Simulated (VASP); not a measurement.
Here is the system:

```xyz
3
Lattice="0.0000 3.2760 3.2760 3.2760 0.0000 3.2760 3.2760 3.2760 0.0000" Properties=species:S:1:pos:R:3 pbc="T T T"
Na     1.6380     1.6380     1.6380
Na     4.9141     4.9141     4.9141
S      0.0000     0.0000     0.0000
```

Level of theory: PBE GGA, VASP's PBE PAW potentials (set 64) (plane waves; VASP). Settings: 480 eV cut-off, 6×6×6 Γ-centred mesh, Gaussian smearing of 0.050 eV, potentials Na_pv S.

Each row applies one change to this cell, which was relaxed at other settings and keeps the small stress of the first row; at a fixed cut-off the stress holds a Pulay part, so it need not integrate to ΔE exactly. Stress is in GPa, positive when the cell is compressed; gaps are those on the k-mesh, and 0.00 means metallic.

```
change                                    ΔE (meV/atom)    σxx    σyy    σzz  largest shear component, with its sign (GPa)  largest force (eV/Å)  gap (eV)
----------------------------------------  -------------  -----  -----  -----  --------------------------------------------  --------------------  --------
none                                                0.0   0.18   0.18   0.18                                          0.00                 0.000      2.47
uniaxial strain of -4.0 % along x                     …      …      …      …                                             …                     …         …
biaxial strain of -0.5 % in the yz plane            0.6   0.35   0.54   0.54                                          0.00                 0.000      2.50
uniaxial strain of -1.0 % along y                   0.8   0.35   0.73   0.35                                          0.00                 0.000      2.49
uniaxial strain of +1.5 % along y                   0.3  -0.05  -0.63  -0.05                                          0.00                 0.000      2.41
atom 2 (Na) moved by 0.100 Å along z                  …      …      …      …                                             …                     …         …
atom 1 (Na) moved by -0.025 Å along y               0.2   0.18   0.18   0.18                                          0.08                 0.054      2.46
shear strain γ_yz = -2.0 %                          0.6   0.19   0.19   0.19                                          0.41                 0.027      2.45
```

**Question.** Complete the blanks.

**Answer.** 
- uniaxial strain of -4.0 % along x, ΔE (meV/atom): 8.1
- uniaxial strain of -4.0 % along x, σxx: 2.49
- uniaxial strain of -4.0 % along x, σyy: 0.94
- uniaxial strain of -4.0 % along x, σzz: 0.94
- uniaxial strain of -4.0 % along x, largest shear component, with its sign (GPa): 0.00
- uniaxial strain of -4.0 % along x, largest force (eV/Å): 0.000
- uniaxial strain of -4.0 % along x, gap (eV): 2.55
- atom 2 (Na) moved by 0.100 Å along z, ΔE (meV/atom): 3.6
- atom 2 (Na) moved by 0.100 Å along z, σxx: 0.23
- atom 2 (Na) moved by 0.100 Å along z, σyy: 0.23
- atom 2 (Na) moved by 0.100 Å along z, σzz: 0.25
- atom 2 (Na) moved by 0.100 Å along z, largest shear component, with its sign (GPa): 0.31
- atom 2 (Na) moved by 0.100 Å along z, largest force (eV/Å): 0.216
- atom 2 (Na) moved by 0.100 Å along z, gap (eV): 2.43

Failed runs are left out, and for metals the shear rows, which the mesh's noise covers.

The compound is Na2S in the antifluorite structure.
